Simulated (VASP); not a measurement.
All values below come from HSE06 screened hybrid, VASP's PBE PAW potentials (set 64) (plane waves; VASP).

A VASP calculation is set up with these files.

**INCAR**
```
SYSTEM = Ga35InN36
PREC = Normal
ENCUT = 400
EDIFF = 1E-5
NELM = 50
ALGO = Normal
LREAL = Auto
LASPH = .TRUE.
ISMEAR = 0
SIGMA = 0.05
GGA = PE
LMAXMIX = 4
LWAVE = .FALSE.
LCHARG = .FALSE.
NELMIN = 4
ISYM = 0
NELECT = 289.0
ISPIN = 2
NUPDOWN = 1
MAGMOM = 72*0.0139
LORBIT = 10
HFSCREEN = 0.2
AEXX = 0.25
LHFCALC = .TRUE.
PRECFOCK = Fast
ISIF = 0
```

**POSCAR**
```
Ga35InN36
1
    4.8683178927    -8.4321738171     0.0000000000
    4.8683178927     8.4321738171     0.0000000000
    0.0000000000     0.0000000000    10.5562839806
Ga N In
35 36 1
Direct
  0.2219707139   0.1107545635   0.2499986581
  0.1101252869   0.2204856245   0.9998273615
  0.2218199594   0.1105676400   0.7495083950
  0.1079754698   0.2195914959   0.5000072013
  0.2187682090   0.4426818270   0.2464008206
  0.1101362167   0.5561692480   0.9999039833
  0.2194036121   0.4428690482   0.7546860156
  0.1079689461   0.5546112714   0.5000082797
  0.2221105685   0.7778192247   0.2501161769
  0.1109753421   0.8886867926   0.9996747764
  0.2219683207   0.7774521762   0.7494229861
  0.1108321493   0.8885699097   0.4995401285
  0.5552176431   0.1108449224   0.2502439829
  0.4435959976   0.2205083844   0.9998052396
  0.5555555023   0.1109025885   0.7496627179
  0.4446459639   0.2195721789   0.4999475489
  0.5568393622   0.4425332527   0.2462695493
  0.4443869055   0.5555085287   0.0007680760
  0.5563569671   0.4427919941   0.7546406693
  0.5569804608   0.7806497707   0.2463611937
  0.4437694879   0.8897323622   0.9998092182
  0.5565498687   0.7799483001   0.7546125715
  0.4447263352   0.8913052088   0.4999096128
  0.8888528442   0.1110242224   0.2501896622
  0.7777668734   0.2221903922   0.9999646350
  0.8885011726   0.1108064513   0.7495230389
  0.7774759304   0.2218597374   0.4994638792
  0.8888004413   0.4446361685   0.2501913062
  0.7791084592   0.5560551680   0.9998599905
  0.8883719032   0.4439121775   0.7496669062
  0.7795269956   0.5544904503   0.4999489887
  0.8888478253   0.7777489100   0.2501166793
  0.7791584770   0.8896729478   0.9998939487
  0.8886894723   0.7774917526   0.7494844804
  0.7795559227   0.8912446761   0.4998301991
  0.2220308402   0.1110916045   0.4385074965
  0.1101397355   0.2202602844   0.1871955951
  0.2218486266   0.1105289692   0.9374639216
  0.1111015333   0.2223499049   0.6885672911
  0.2044362724   0.4353771787   0.4322277564
  0.1101447972   0.5565237769   0.1872920865
  0.2206858244   0.4436269752   0.9420619981
  0.1109443871   0.5549228062   0.6885532524
  0.2220973528   0.7772763778   0.4385914287
  0.1109417837   0.8887433137   0.1882781879
  0.2219911193   0.7778173016   0.9374202761
  0.1108354533   0.8884645204   0.6876290690
  0.5555095125   0.1109359636   0.4382350160
  0.4432172767   0.2201318962   0.1870790680
  0.5559610889   0.1112356621   0.9375962119
  0.4443094282   0.2222621684   0.6885938137
  0.5637695302   0.4352926193   0.4321526403
  0.4441771963   0.5553157206   0.1901021670
  0.5559835179   0.4436732952   0.9419931227
  0.4440795723   0.5552187274   0.7060200039
  0.5638626655   0.7946914255   0.4322003755
  0.4434331655   0.8895735275   0.1872170988
  0.5560804487   0.7789477948   0.9419412449
  0.4444652402   0.8883310110   0.6885236794
  0.8884129278   0.1109019267   0.4381697124
  0.7776283589   0.2221986198   0.1885183434
  0.8886348462   0.1112399588   0.9375193602
  0.7775345580   0.2219179111   0.6877135906
  0.8883941384   0.4438371616   0.4381651237
  0.7793236142   0.5564520670   0.1872138810
  0.8886167551   0.4440048365   0.9376244945
  0.7768772317   0.5549623124   0.6885200540
  0.8882123929   0.7771562992   0.4385904728
  0.7795361627   0.8897194532   0.1872215247
  0.8890637608   0.7778414753   0.9374893946
  0.7770529327   0.8882517870   0.6884330933
  0.4439603456   0.5550449990   0.5010732758
```

File KPOINTS:
```
Automatic mesh
0
G
 1 1 1
0 0 0
```

POTCAR, in this order: Ga N In (PBE.64 set). Program: vasp_gam. Read from the step before: WAVECAR.

Output

### OUTCAR
```
 ion  position               nearest neighbor table
   1  0.222  0.111  0.250-  49 1.98  37 1.98  45 1.98  36 1.99  12 3.23   2 3.23  14 3.24  16 3.24
                            10 3.24   4 3.24   9 3.24  32 3.24  13 3.24  24 3.24  17 3.25   5 3.25
   2  0.110  0.220  1.000-  37 1.98  42 1.98  62 1.98  38 1.98   7 3.20   5 3.21  33 3.22  10 3.23
                             1 3.23  24 3.24  26 3.24   3 3.24  25 3.24  14 3.25  18 3.26   6 3.27
   3  0.222  0.111  0.750-  51 1.98  39 1.98  47 1.98  38 1.98  12 3.24   4 3.24  16 3.24  10 3.24
                             2 3.24  14 3.24  34 3.24  11 3.24  19 3.25  26 3.25   7 3.25  15 3.25
   4  0.108  0.220  0.500-  40 1.96  60 1.96  36 1.99  39 1.99  35 3.20  26 3.22  24 3.22  27 3.23
                             3 3.24  12 3.24   1 3.24   8 3.26  72 3.27   5 3.27  16 3.28   7 3.28
   5  0.219  0.443  0.246-  40 1.97  37 1.98  41 1.98  53 1.99   6 3.21   2 3.21  18 3.22  24 3.22
                            28 3.22   9 3.25   1 3.25   8 3.27   4 3.27  72 3.29  20 3.29  17 3.29
   6  0.110  0.556  1.000-  42 1.98  41 1.98  66 1.98  46 1.98   7 3.20   5 3.21  29 3.22  10 3.23
                            28 3.23   9 3.24  11 3.24  30 3.24  25 3.24  21 3.25  18 3.26   2 3.27
   7  0.219  0.443  0.755-  55 1.96  42 1.98  43 1.99  39 1.99   2 3.20   6 3.20  18 3.22  26 3.23
                            30 3.23  11 3.25   3 3.25  72 3.28  19 3.28   8 3.28   4 3.28  22 3.28
   8  0.108  0.555  0.500-  40 1.96  64 1.96  44 1.99  43 1.99  31 3.20  28 3.22  30 3.22  27 3.23
                            11 3.23  12 3.24   9 3.24   4 3.26  72 3.27   5 3.27  23 3.28   7 3.28
   9  0.222  0.778  0.250-  41 1.98  57 1.98  45 1.98  44 1.99  12 3.23   6 3.24  21 3.24  23 3.24
                            10 3.24   8 3.24   1 3.24  13 3.24  32 3.24  28 3.24  20 3.25   5 3.25
  10  0.111  0.889  1.000-  38 1.98  70 1.98  46 1.98  45 1.99   6 3.23  14 3.23   2 3.23  29 3.23
                            21 3.24  33 3.24   3 3.24  34 3.24   1 3.24  11 3.24   9 3.24  32 3.24
  11  0.222  0.777  0.749-  59 1.98  43 1.98  47 1.98  46 1.98   8 3.23  23 3.24  12 3.24   6 3.24
                            21 3.24  10 3.24   3 3.24  34 3.25   7 3.25  22 3.25  15 3.25  30 3.25
  12  0.111  0.889  0.500-  36 1.98  44 1.98  68 1.98  47 1.99  32 3.23   9 3.23   1 3.23   3 3.24
                            34 3.24  11 3.24  16 3.24   4 3.24  23 3.24   8 3.24  35 3.24  31 3.24
  13  0.555  0.111  0.250-  57 1.98  49 1.98  48 1.98  61 1.99  16 3.22  23 3.22  17 3.22  20 3.22
                            27 3.23  21 3.24  14 3.24  25 3.24   9 3.24   1 3.24  24 3.25  28 3.25
  14  0.444  0.221  1.000-  49 1.98  54 1.98  50 1.98  38 1.98  19 3.20  17 3.21  21 3.22  15 3.23
                            10 3.23   1 3.24  13 3.24   3 3.24  25 3.25   2 3.25  18 3.26  29 3.27
  15  0.556  0.111  0.750-  63 1.98  50 1.98  59 1.98  51 1.98  16 3.22  23 3.22  22 3.23  19 3.23
                            21 3.23  14 3.23  27 3.24  25 3.24  30 3.24  26 3.24  11 3.25   3 3.25
  16  0.445  0.220  0.500-  52 1.96  48 1.96  36 1.99  51 1.99  23 3.20  13 3.22  15 3.22  27 3.23
                             3 3.24  12 3.24   1 3.24  31 3.26  72 3.27  17 3.27   4 3.28  19 3.28
  17  0.557  0.443  0.246-  52 1.97  49 1.98  65 1.98  53 1.99  14 3.21  29 3.21  18 3.21  13 3.22
                            28 3.22   1 3.25  32 3.25  31 3.27  16 3.27  20 3.29   5 3.29  72 3.29
  18  0.444  0.556  0.001-  54 1.98  58 1.98  42 1.99  53 2.00  20 3.21  17 3.21  22 3.21  19 3.22
                             5 3.22   7 3.22  29 3.26  33 3.26  21 3.26   6 3.26  14 3.26   2 3.26
  19  0.556  0.443  0.755-  55 1.96  54 1.98  51 1.99  67 1.99  14 3.20  29 3.20  18 3.22  30 3.23
                            15 3.23   3 3.25  34 3.25  72 3.28   7 3.28  31 3.28  22 3.28  16 3.28
  20  0.557  0.781  0.246-  56 1.97  57 1.98  69 1.98  53 1.99  33 3.21  21 3.21  18 3.21  13 3.22
                            24 3.22  32 3.25   9 3.25  35 3.27  23 3.27  17 3.29   5 3.29  72 3.29
  21  0.444  0.890  1.000-  58 1.98  57 1.98  50 1.98  46 1.98  22 3.20  20 3.21  14 3.22  15 3.23
                            13 3.24  10 3.24   9 3.24  11 3.24  25 3.24   6 3.25  18 3.26  33 3.27
  22  0.557  0.780  0.755-  55 1.96  58 1.98  59 1.99  71 1.99  21 3.20  33 3.20  18 3.21  26 3.23
                            15 3.23  11 3.25  34 3.25  72 3.28  35 3.28  19 3.28  23 3.28   7 3.28
  23  0.445  0.891  0.500-  56 1.96  48 1.96  44 1.99  59 1.99  16 3.20  13 3.22  15 3.22  27 3.23
                            11 3.24   9 3.24  12 3.24  35 3.26  72 3.27  20 3.27   8 3.28  22 3.28
  24  0.889  0.111  0.250-  37 1.98  69 1.98  60 1.98  61 1.99   4 3.22   5 3.22  35 3.22  20 3.22
                            27 3.23  33 3.23   2 3.24  25 3.24   1 3.24  32 3.24  13 3.25  28 3.25
  25  0.778  0.222  1.000-  66 1.98  50 1.98  62 1.98  61 1.99  30 3.24  24 3.24  15 3.24  28 3.24
                            26 3.24  13 3.24   6 3.24  29 3.24   2 3.24  33 3.24  21 3.24  14 3.25
  26  0.889  0.111  0.750-  63 1.98  39 1.98  71 1.98  62 1.98   4 3.22  35 3.22  22 3.23   7 3.23
                            33 3.23   2 3.24  27 3.24  25 3.24  15 3.24  30 3.24  34 3.25   3 3.25
  27  0.777  0.222  0.499-  60 1.98  48 1.98  64 1.98  63 1.99  31 3.23   8 3.23   4 3.23  23 3.23
                            35 3.23  16 3.23  13 3.23  24 3.23  28 3.23  26 3.24  15 3.24  30 3.24
  28  0.889  0.445  0.250-  65 1.98  41 1.98  64 1.98  61 1.99  31 3.22   8 3.22  17 3.22   5 3.22
                            27 3.23  29 3.23   6 3.23  25 3.24  32 3.24   9 3.24  24 3.25  13 3.25
  29  0.779  0.556  1.000-  65 1.98  54 1.98  66 1.98  70 1.98  19 3.20  17 3.21   6 3.22  28 3.23
                            30 3.23  10 3.23  34 3.24  32 3.24  25 3.24  33 3.25  18 3.26  14 3.27
  30  0.888  0.444  0.750-  63 1.98  66 1.98  67 1.98  43 1.98  31 3.22   8 3.22  19 3.23   7 3.23
                            29 3.23   6 3.24  25 3.24  27 3.24  15 3.24  26 3.24  34 3.25  11 3.25
  31  0.780  0.554  0.500-  52 1.96  64 1.96  68 1.99  67 1.99   8 3.20  28 3.22  30 3.22  27 3.23
                            34 3.24  12 3.24  32 3.24  16 3.26  72 3.27  17 3.27  35 3.28  19 3.28
  32  0.889  0.778  0.250-  69 1.98  65 1.98  45 1.98  68 1.99  12 3.23  33 3.24  29 3.24  35 3.24
                            10 3.24  31 3.24   1 3.24  28 3.24   9 3.24  24 3.24  20 3.25  17 3.25
  33  0.779  0.890  1.000-  69 1.98  58 1.98  62 1.98  70 1.98  22 3.20  20 3.21   2 3.22  26 3.23
                            24 3.23  10 3.24  32 3.24  34 3.24  25 3.24  29 3.25  18 3.26  21 3.27
  34  0.889  0.777  0.749-  71 1.98  67 1.98  47 1.98  70 1.98  12 3.24  29 3.24  31 3.24  35 3.24
                            33 3.24  10 3.24   3 3.24  11 3.25  26 3.25  30 3.25  22 3.25  19 3.25
  35  0.780  0.891  0.500-  56 1.96  60 1.96  68 1.99  71 1.99   4 3.20  26 3.22  24 3.22  27 3.23
                            34 3.24  32 3.24  12 3.24  23 3.26  20 3.27  72 3.27  31 3.28  22 3.28
  36  0.222  0.111  0.439-  12 1.98   4 1.99  16 1.99   1 1.99
  37  0.110  0.220  0.187-   5 1.98   2 1.98   1 1.98  24 1.98
  38  0.222  0.111  0.937-   2 1.98  14 1.98  10 1.98   3 1.98
  39  0.111  0.222  0.689-   3 1.98  26 1.98   7 1.99   4 1.99
...
```

**OSZICAR**
```
       N       E                     dE             d eps       ncg     rms          rms(c)
DAV:   1    -0.521268427513E+03   -0.52127E+03   -0.22658E+01   740   0.124E+01    0.973E+00
DAV:   2    -0.521429736599E+03   -0.16131E+00   -0.69442E-01   896   0.140E+00    0.672E+00
DAV:   3    -0.521382247193E+03    0.47489E-01   -0.17075E-02   826   0.339E-01    0.391E+00
DAV:   4    -0.521362237995E+03    0.20009E-01   -0.14463E-02   816   0.215E-01    0.221E+00
DAV:   5    -0.521356295045E+03    0.59429E-02   -0.38896E-03   826   0.113E-01    0.123E+00
DAV:   6    -0.521354132770E+03    0.21623E-02   -0.83241E-04   832   0.663E-02    0.681E-01
DAV:   7    -0.521353398801E+03    0.73397E-03   -0.32919E-04   832   0.449E-02    0.377E-01
DAV:   8    -0.521353161997E+03    0.23680E-03   -0.10185E-04   832   0.249E-02    0.209E-01
DAV:   9    -0.521353087768E+03    0.74229E-04   -0.34663E-05   650   0.137E-02    0.115E-01
DAV:  10    -0.521353067297E+03    0.20471E-04   -0.13463E-05   448   0.866E-03    0.629E-02
DAV:  11    -0.521353063334E+03    0.39635E-05   -0.58791E-06   448   0.466E-03
   1 F= -.52135306E+03 E0= -.52135306E+03  d E =-.261894E-12  mag=     1.0000
```

File OUTCAR:
```
------------------------ aborting loop because EDIFF is reached ----------------------------------------
  volume of cell :      866.68
      direct lattice vectors                 reciprocal lattice vectors
     4.868317893 -8.432173817  0.000000000     0.102704879 -0.059296690  0.000000000
     4.868317893  8.432173817  0.000000000     0.102704879  0.059296690  0.000000000
     0.000000000  0.000000000 10.556283981     0.000000000  0.000000000  0.094730305
  FREE ENERGIE OF THE ION-ELECTRON SYSTEM (eV)
  ---------------------------------------------------
  free  energy   TOTEN  =      -521.3530633336 eV

  energy  without entropy=     -521.3530633336  energy(sigma->0) =     -521.35306333

  exchange ACFDT corr.  =         0.00000000  see jH, gK, PRB 81, 115126

 total charge

# of ion       s       p       d       tot
------------------------------------------
    1        1.020   1.400   0.385   2.805
    2        1.022   1.412   0.390   2.825
    3        1.020   1.400   0.385   2.805
    4        1.026   1.427   0.398   2.851
    5        1.022   1.414   0.393   2.829
    6        1.022   1.412   0.390   2.825
    7        1.024   1.415   0.393   2.832
    8        1.026   1.427   0.398   2.851
    9        1.020   1.400   0.384   2.804
   10        1.020   1.397   0.383   2.800
   11        1.020   1.400   0.385   2.805
   12        1.021   1.399   0.385   2.805
   13        1.020   1.400   0.385   2.805
   14        1.022   1.412   0.390   2.825
   15        1.021   1.400   0.385   2.807
   16        1.026   1.427   0.398   2.851
   17        1.022   1.413   0.393   2.829
   18        1.016   1.384   0.380   2.780
   19        1.024   1.416   0.393   2.832
   20        1.022   1.414   0.393   2.829
   21        1.022   1.412   0.390   2.824
   22        1.024   1.416   0.393   2.833
   23        1.026   1.427   0.398   2.851
   24        1.020   1.401   0.385   2.806
   25        1.020   1.395   0.383   2.798
   26        1.021   1.400   0.385   2.807
   27        1.019   1.401   0.386   2.807
   28        1.020   1.401   0.385   2.806
   29        1.022   1.412   0.390   2.824
   30        1.021   1.400   0.385   2.807
   31        1.026   1.427   0.398   2.851
   32        1.020   1.400   0.384   2.804
   33        1.022   1.412   0.390   2.824
   34        1.020   1.400   0.385   2.804
   35        1.026   1.427   0.398   2.851
   36        1.236   2.451   0.000   3.686
   37        1.235   2.459   0.000   3.694
   38        1.235   2.456   0.000   3.690
   39        1.236   2.451   0.000   3.687
   40        1.239   2.458   0.000   3.697
   41        1.235   2.459   0.000   3.694
   42        1.236   2.459   0.000   3.694
   43        1.236   2.451   0.000   3.687
   44        1.236   2.451   0.000   3.686
   45        1.235   2.453   0.000   3.688
   46        1.235   2.455   0.000   3.690
   47        1.235   2.454   0.000   3.689
   48        1.235   2.466   0.000   3.701
   49        1.235   2.460   0.000   3.694
   50        1.235   2.456   0.000   3.691
   51        1.236   2.451   0.000   3.687
   52        1.239   2.458   0.000   3.697
   53        1.236   2.446   0.000   3.681
   54        1.236   2.459   0.000   3.695
   55        1.240   2.452   0.000   3.692
   56        1.239   2.458   0.000   3.697
   57        1.235   2.459   0.000   3.694
   58        1.236   2.459   0.000   3.695
   59        1.236   2.451   0.000   3.687
   60        1.235   2.466   0.000   3.701
   61        1.235   2.452   0.000   3.686
   62        1.235   2.456   0.000   3.691
   63        1.235   2.454   0.000   3.689
   64        1.235   2.466   0.000   3.701
   65        1.235   2.459   0.000   3.694
   66        1.235   2.456   0.000   3.691
   67        1.236   2.451   0.000   3.687
   68        1.236   2.451   0.000   3.686
   69        1.235   2.459   0.000   3.694
   70        1.235   2.455   0.000   3.690
   71        1.236   2.451   0.000   3.687
   72        1.153   1.735   0.524   3.413
--------------------------------------------------
tot         81.408 139.440  14.148 234.996

 magnetization (x)

# of ion       s       p       d       tot
------------------------------------------
    1        0.008  -0.001  -0.000   0.007
    2        0.008  -0.001  -0.000   0.007
    3        0.008  -0.001  -0.000   0.007
    4        0.008  -0.001  -0.000   0.007
    5        0.008  -0.001  -0.000   0.007
    6        0.008  -0.001  -0.000   0.007
    7        0.009  -0.001  -0.000   0.008
    8        0.008  -0.001  -0.000   0.007
    9        0.008  -0.001  -0.000   0.007
   10        0.009  -0.001  -0.000   0.008
   11        0.008  -0.001  -0.000   0.007
   12        0.009  -0.001  -0.000   0.008
   13        0.008  -0.001  -0.000   0.007
...
```
(Selected blocks of OUTCAR.)

The cell is charged, with a uniform compensating background. The supercell is sampled at Γ alone, which is coarse: total energies, pressure and levels can be off, energies of defects by several tenths of an eV.

The cell is a supercell with a defect, built from GaN (wurtzite): In_Ga, charge -1. In has the same valence as Ga, so the extra electron isn't bound at the defect: it sits in the conduction band, spread over the whole cell, as the nearly even site moments show. The cell's shape comes from a PBE relaxation.
